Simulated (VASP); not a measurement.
A 71-atom supercell of GaN (wurtzite) holds C on the N site with a neighbouring Ga vacancy in charge state -1. It has two PBE geometries, one for each spin state. The energies are single HSE06 runs at these fixed positions, with the total moment held at 1 and at 3 μB; HSE06 forces of up to 0.43 and 0.56 eV/Å remain, so relaxing with HSE06 could shift the splitting. Level of theory: HSE06 screened hybrid, VASP's PBE PAW potentials (set 64) (plane waves; VASP). Settings: PREC = Normal, LREAL = Auto, ISYM = 0, NELECT = 285.0, EDIFF = 1E-5, 400 eV cut-off, 1×1×1 Γ-centred mesh, Gaussian smearing of 0.050 eV, potentials Ga N C.

The cell is charged, with a uniform compensating background. The supercell is sampled at Γ alone, which is coarse: total energies, pressure and levels can be off, energies of defects by several tenths of an eV.

Task: Which spin state lies lower, and by how much?

Result: The state with 1 μB lies lower, by 0.20 eV.

The cell is a supercell with a defect, built from GaN (wurtzite). The cell's shape comes from a PBE relaxation.
